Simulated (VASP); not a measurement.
# Adsorption sites of Cl on Mo(110), part 2 of 7

Where does Cl sit on Mo(110), and how strongly does it bind?

VASP 6.6.1, plane waves and PAW; the level of theory is named at each step.

So far. Step 3 (The bulk reference, job self-consistent run, k-mesh …): The run ends at a pressure of -0.94 GPa.

## Step 4: Surface relaxation

Level of this step: PBE; plane waves and PAW (Mo) (VASP).

System of this step: Mo(110). The cell holds 12 atoms: 12 Mo. Cell: a = 6.302 Å, b = 5.458 Å, c = 19.456 Å, α = 90.0°, β = 90.0°, γ = 54.7°. It derives from Mo. 3 layers of bcc Mo, cut at this functional's lattice. Vacuum lies along c.

The free atoms relax, while those held by selective dynamics keep their cut positions.

Contents of INCAR:

```
SYSTEM = Mo
PREC = Normal
ENCUT = 320
EDIFF = 1E-05
NELM = 120
ISMEAR = 1
SIGMA = 0.15
LREAL = Auto
ALGO = Fast
GGA = PE
NBANDS = 48
LASPH = .TRUE.
LORBIT = 11
LWAVE = .FALSE.
LCHARG = .FALSE.
KPAR = 2
NCORE = 2
IBRION = 2
NSW = 40
ISIF = 2
EDIFFG = -0.03
POTIM = 0.4
MAXMIX = 40
IDIPOL = 3
LDIPOL = .TRUE.
DIPOL = 0.5 0.5 0.5
```

Contents of POSCAR:

```
Mo
1.0
    6.3018223588      0.0000000000      0.0000000000
    3.1509111794      4.4560613237      0.0000000000
    0.0000000000      0.0000000000     19.4560613237
Mo
12
Selective dynamics
Direct
    0.0000000000      0.0000000000      0.3854839800  F F F
    0.5000000000      0.0000000000      0.3854839800  F F F
    0.0000000000      0.5000000000      0.3854839800  F F F
    0.5000000000      0.5000000000      0.3854839800  F F F
    0.7500000000      0.5000000000      0.5000000000  T T T
    0.2500000000      0.5000000000      0.5000000000  T T T
    0.7500000000      0.0000000000      0.5000000000  T T T
    0.2500000000      0.0000000000      0.5000000000  T T T
    0.0000000000      0.0000000000      0.6145160200  T T T
    0.5000000000      0.0000000000      0.6145160200  T T T
    0.0000000000      0.5000000000      0.6145160200  T T T
    0.5000000000      0.5000000000      0.6145160200  T T T
```

Contents of KPOINTS:

```
Automatic mesh
0
Gamma
5 5 1
0 0 0
```

Potentials, in the order of the species: Mo (PBE family, release 64).

Run with:

```sh
$ mpirun -np 4 vasp_std
```

What it wrote:

```text
[banner, memory and clock lines left out]
running    4 mpi-ranks, on    1 nodes
 distrk:  each k-point on    2 cores,    2 groups
 distr:  one band on    2 cores,    1 groups

 POSCAR found type information on POSCAR Mo
 POSCAR found :  1 types and      12 ions
 LDA part: xc-table for (Slater+PW92), standard interpolation
 POSCAR, INCAR and KPOINTS ok, starting setup
 FFT: planning ... GRIDC
 FFT: planning ... GRID_SOFT
 FFT: planning ... GRID
 WAVECAR not read
 entering main loop
       N       E                     dE             d eps       ncg     rms          rms(c)
DAV:   1     0.290649952395E+03    0.29065E+03   -0.20543E+04   864   0.800E+02
DAV:   2    -0.910331781302E+02   -0.38168E+03   -0.36470E+03  1240   0.196E+02
DAV:   3    -0.127208875555E+03   -0.36176E+02   -0.34538E+02  1072   0.611E+01
DAV:   4    -0.130667838060E+03   -0.34590E+01   -0.33397E+01  1496   0.159E+01
DAV:   5    -0.130777356401E+03   -0.10952E+00   -0.10669E+00  1352   0.285E+00    0.418E+01
RMM:   6    -0.123634297081E+03    0.71431E+01   -0.23395E+01   910   0.146E+01    0.166E+01
RMM:   7    -0.124063132638E+03   -0.42884E+00   -0.23910E+01   943   0.148E+01    0.101E+01
RMM:   8    -0.120828092990E+03    0.32350E+01   -0.85120E+00   917   0.976E+00    0.257E+00
RMM:   9    -0.121333102283E+03   -0.50501E+00   -0.39314E+00  1142   0.441E+00    0.341E+00
RMM:  10    -0.120895132695E+03    0.43797E+00   -0.44737E-01   977   0.210E+00    0.136E+00
RMM:  11    -0.120907447327E+03   -0.12315E-01   -0.63858E-01  1034   0.195E+00    0.122E+00
RMM:  12    -0.120876678174E+03    0.30769E-01   -0.84077E-02   955   0.109E+00    0.308E-01
RMM:  13    -0.120880550740E+03   -0.38726E-02   -0.68582E-02  1197   0.507E-01    0.137E-01
RMM:  14    -0.120880898219E+03   -0.34748E-03   -0.65320E-03  1050   0.240E-01    0.692E-02
RMM:  15    -0.120881144096E+03   -0.24588E-03   -0.25111E-03  1108   0.123E-01    0.745E-02
RMM:  16    -0.120881200278E+03   -0.56182E-04   -0.99990E-04  1190   0.647E-02    0.384E-02
RMM:  17    -0.120881198514E+03    0.17638E-05   -0.28743E-04  1048   0.417E-02    0.335E-02
RMM:  18    -0.120881302417E+03   -0.10390E-03   -0.22555E-04   952   0.362E-02    0.114E-02
RMM:  19    -0.120881438889E+03   -0.13647E-03   -0.15869E-04   942   0.232E-02    0.163E-02
RMM:  20    -0.120881521119E+03   -0.82229E-04   -0.37556E-05   629   0.155E-02    0.133E-02
RMM:  21    -0.120881646643E+03   -0.12552E-03   -0.18592E-05   568   0.127E-02    0.574E-03
RMM:  22    -0.120881704056E+03   -0.57414E-04   -0.12494E-05   541   0.963E-03    0.427E-03
RMM:  23    -0.120881728427E+03   -0.24370E-04   -0.58659E-06   508   0.689E-03    0.322E-03
RMM:  24    -0.120881732691E+03   -0.42644E-05   -0.24025E-06   426   0.475E-03
   1 F= -.12088173E+03 E0= -.12088342E+03  d E =-.120882E+03
 curvature:   0.00 expect dE= 0.000E+00 dE for cont linesearch  0.000E+00
 trial: gam= 0.00000 g(F)=  0.629E-01 g(S)=  0.000E+00 ort = 0.000E+00 (trialstep = 0.100E+01)
 search vector abs. value=  0.629E-01
 bond charge predicted
       N       E                     dE             d eps       ncg     rms          rms(c)
DAV:   1    -0.120937233998E+03   -0.55506E-01   -0.73124E+00   928   0.973E+00    0.564E-01
RMM:   2    -0.120946559541E+03   -0.93255E-02   -0.91749E-02   919   0.101E+00    0.481E-01
RMM:   3    -0.120940058684E+03    0.65009E-02   -0.51909E-02   908   0.758E-01    0.307E-01
RMM:   4    -0.120938330849E+03    0.17278E-02   -0.87512E-03  1016   0.306E-01    0.142E-01
RMM:   5    -0.120937763550E+03    0.56730E-03   -0.33551E-03  1077   0.140E-01    0.437E-02
RMM:   6    -0.120937884258E+03   -0.12071E-03   -0.12612E-03  1209   0.702E-02    0.259E-02
RMM:   7    -0.120937913947E+03   -0.29689E-04   -0.14987E-04   908   0.299E-02    0.158E-02
RMM:   8    -0.120937912466E+03    0.14812E-05   -0.33157E-05   606   0.143E-02
   2 F= -.12093791E+03 E0= -.12094041E+03  d E =-.561798E-01
[...]
3 F= -.12101475E+03 E0= -.12101874E+03  d E =-.133015E+00
[...]
4 F= -.12101787E+03 E0= -.12102204E+03  d E =-.136140E+00
[...]
5 F= -.12106866E+03 E0= -.12107338E+03  d E =-.507888E-01
[...]
6 F= -.12110870E+03 E0= -.12111369E+03  d E =-.908251E-01
[...]
7 F= -.12111273E+03 E0= -.12111764E+03  d E =-.948562E-01
[...]
8 F= -.12111273E+03 E0= -.12111766E+03  d E =-.948554E-01
 curvature:  -3.19 expect dE=-0.962E-03 dE for cont linesearch -0.128E-04
 ZBRENT: accuracy reached
 trial: gam=-0.05460 g(F)=  0.301E-03 g(S)=  0.000E+00 ort = 0.549E-03 (trialstep = 0.190E+01)
 search vector abs. value=  0.466E-03
 bond charge predicted
       N       E                     dE             d eps       ncg     rms          rms(c)
DAV:   1    -0.121112933877E+03   -0.21225E-03   -0.19773E-01   912   0.160E+00    0.988E-02
RMM:   2    -0.121112865877E+03    0.68000E-04   -0.82769E-04   878   0.123E-01    0.117E-02
RMM:   3    -0.121112928462E+03   -0.62584E-04   -0.39693E-04  1073   0.497E-02    0.981E-03
RMM:   4    -0.121112935973E+03   -0.75113E-05   -0.10163E-04   846   0.250E-02    0.661E-03
RMM:   5    -0.121112939703E+03   -0.37301E-05   -0.15490E-05   535   0.123E-02
   9 F= -.12111294E+03 E0= -.12111791E+03  d E =-.211899E-03
 trial-energy change:   -0.000212  1 .order   -0.000237   -0.000517    0.000043
 step:   1.7574(harm=  1.7574)  dis= 0.00372  next Energy=  -121.112966 (dE=-0.239E-03)
 reached required accuracy - stopping structural energy minimisation
```

Run time: 2.4 min. Hardware: 4 MPI ranks of AMD EPYC 7R43, shared host; peak memory 0.68 GiB; 9.6 min of CPU time.

Parts of OUTCAR (step 4):

```text
  LATTYP: Found a base centered orthorhombic cell.
 ALAT       =     6.3018223588
 B/A-ratio  =     1.4142135624
 C/A-ratio  =     3.0873706392

 Subroutine GETGRP returns: Found  8 space group operations
 (whereof  8 operations were pure point group operations)

The static configuration has the point symmetry D_2h.

 Found      9 irreducible k-points:

   k-points           NKPTS =      9   k-points in BZ     NKDIM =      9   number of bands    NBANDS=     48

   dimension x,y,z NGX =    28 NGY =   24 NGZ =   90
   dimension x,y,z NGXF=    56 NGYF=   48 NGZF=  180

   ENCUT  =  320.0 eV  23.52 Ry    4.85 a.u.   9.19  7.96 28.38*2*pi/ulx,y,z

   NELECT =      72.0000    total number of electrons

 dipolmoment           0.000000      0.000000     -0.000189 electrons x Angstroem

 E-fermi :  -0.7213

 k-point     1 :       0.0000    0.0000    0.0000
  band No.  band energies     occupation
    ...
     27      -1.7435      2.00000
     28      -1.7434      2.00000
     29      -1.5919      2.00000
     30      -0.9396      2.05920
     31      -0.8596      2.02993
     32      -0.4446     -0.02553
     33      -0.4446     -0.02553
     34      -0.4277     -0.01830
     35       0.1265     -0.00000
     36       0.5911     -0.00000
    ...

 k-point     2 :       0.2000    0.0000    0.0000
  band No.  band energies     occupation
    ...
     29      -1.2475      2.00001
     30      -1.2392      2.00001
     31      -1.1569      2.00032
     32      -0.9882      2.03048
     33      -0.8839      2.06358
     34      -0.5494     -0.06880
     35      -0.2587     -0.00012
     36      -0.1316     -0.00000
     37       0.0190     -0.00000
     38       0.1656     -0.00000
    ...

  Total      -11.1604481    -13.7094928     -0.8206755      0.0000000      0.0000000      0.0000000
  in kB      -32.7280381    -40.2031171     -2.4066327      0.0000000      0.0000000      0.0000000
  external PRESSURE =     -25.1125960 kB  Pullay stress =       0.0000000 kB

  energy-cutoff  :      320.00
  volume of cell :      546.35
      direct lattice vectors                 reciprocal lattice vectors
     6.301822359  0.000000000  0.000000000     0.158684257 -0.112206714  0.000000000
     3.150911179  4.456061324  0.000000000     0.000000000  0.224413429  0.000000000
     0.000000000  0.000000000 19.456061324     0.000000000  0.000000000  0.051397864

 POSITION                                       TOTAL-FORCE (eV/Angst)
 -----------------------------------------------------------------------------------
      0.00000      0.00000      7.50000         0.000000      0.000000      0.004829
      3.15091      0.00000      7.50000         0.000000      0.000000      0.004829
      1.57546      2.22803      7.50000        -0.000000     -0.000000      0.004829
      4.72637      2.22803      7.50000         0.000000     -0.000000      0.004829
      6.30182      2.22803      9.64378         0.000000      0.000000     -0.002068
      3.15091      2.22803      9.64378        -0.000000      0.000000     -0.002068
      4.72637      0.00000      9.64378         0.000000      0.000000     -0.002068
      1.57546      0.00000      9.64378        -0.000000      0.000000     -0.002068
      0.00000      0.00000     11.78690        -0.000000     -0.000000     -0.002761
      6.30182      4.45606     11.78690        -0.000000      0.000000     -0.002761
      1.57546      2.22803     11.78690        -0.000000      0.000000     -0.002761
      4.72637      2.22803     11.78690         0.000000     -0.000000     -0.002761
 -----------------------------------------------------------------------------------
    total drift:                                0.000000      0.000000     -0.017307

  FREE ENERGIE OF THE ION-ELECTRON SYSTEM (eV)
  ---------------------------------------------------
  free  energy   TOTEN  =      -121.1129397031 eV

  energy  without entropy=     -121.1278424420  energy(sigma->0) =     -121.11790728

 vacuum level on the upper side and lower side of the slab         4.034         4.037

 total charge
# of ion       s       p       d       tot
------------------------------------------
    1        0.507   0.408   4.304   5.220
    2        0.507   0.408   4.304   5.220
    3        0.507   0.408   4.304   5.220
    4        0.507   0.408   4.304   5.220
    5        0.537   0.580   4.390   5.508
    6        0.537   0.580   4.390   5.508
    7        0.537   0.580   4.390   5.508
    8        0.537   0.580   4.390   5.508
    9        0.508   0.409   4.304   5.220
   10        0.508   0.409   4.304   5.220
   11        0.508   0.409   4.304   5.220
   12        0.508   0.409   4.304   5.220
--------------------------------------------------
tot          6.209   5.589  51.992  63.790

[... 1 part as in an earlier step ...]

[... 7 further parts left out ...]
```

The run keeps the 4 symmetry operations of its start, so it cannot find a distortion of lower symmetry.

Step by step:

| step | energy less that of the first step (eV) | largest force (eV/Å) |
| --- | --- | --- |
| 1 | 0.0000 | 0.6382 |
| 2 | -0.0562 | 0.4968 |
| 3 | -0.1330 | 0.4387 |
| 4 | -0.1361 | 0.5354 |
| 5 | -0.1869 | 0.3786 |
| 6 | -0.2270 | 0.1316 |
| 7 | -0.2310 | 0.0323 |
| 8 | -0.2310 | 0.0321 |
| 9 | -0.2312 | 0.0028 |

The atoms that moved most (Å):

| atom | dx | dy | dz | length |
| --- | --- | --- | --- | --- |
| Mo12 | 0.000 | 0.000 | -0.169 | 0.169 |
| Mo11 | 0.000 | 0.000 | -0.169 | 0.169 |
| Mo10 | 0.000 | 0.000 | -0.169 | 0.169 |
| Mo9 | 0.000 | 0.000 | -0.169 | 0.169 |
| Mo8 | 0.000 | 0.000 | -0.084 | 0.084 |
| Mo7 | 0.000 | 0.000 | -0.084 | 0.084 |
| Mo6 | 0.000 | 0.000 | -0.084 | 0.084 |
| Mo5 | 0.000 | 0.000 | -0.084 | 0.084 |

Final coordinates:

```xyz
12
Lattice="6.3018 0.0000 0.0000 3.1509 4.4561 0.0000 0.0000 0.0000 19.4561" Properties=species:S:1:pos:R:3
Mo    0.0000    0.0000    7.5000
Mo    3.1509    0.0000    7.5000
Mo    1.5755    2.2280    7.5000
Mo    4.7264    2.2280    7.5000
Mo    6.3018    2.2280    9.6438
Mo    3.1509    2.2280    9.6438
Mo    4.7264    0.0000    9.6438
Mo    1.5755    0.0000    9.6438
Mo    0.0000    0.0000   11.7869
Mo    3.1509    0.0000   11.7869
Mo    1.5755    2.2280   11.7869
Mo    4.7264    2.2280   11.7869
```

Numbers from this step:

* electronic cycles: 80
* electrons: 72
* free energy (TOTEN): -121.1129 eV
* energy at zero smearing: -121.1179 eV
* Fermi energy: -0.7213 eV
* dipole moment: 0, 0, -1.89e-4 e·Å

The run ended after 9 ionic steps, 0.231 eV below its first step, once the forces on the free atoms met EDIFFG = -0.03.

[end of part 2 of 7]

[Lines on the potential files, build, host, timing and source positions are cut from VASP's logs without a mark.]

[Logs are printed without paths, hosts, clocks, repeated set-up lines and the standing remarks that a program may print on its own settings, such as how far it seeks lower states.]

[Hosts, paths, dates, database ids (printed as entryN), source tags and the programs' standing remarks are cut or masked in the printed files.]

[Runs that stopped without an error message from VASP are left out.]

[In band tables of VASP the shares of atoms and orbitals are scaled to a sum of 1 inside the atoms' spheres.]
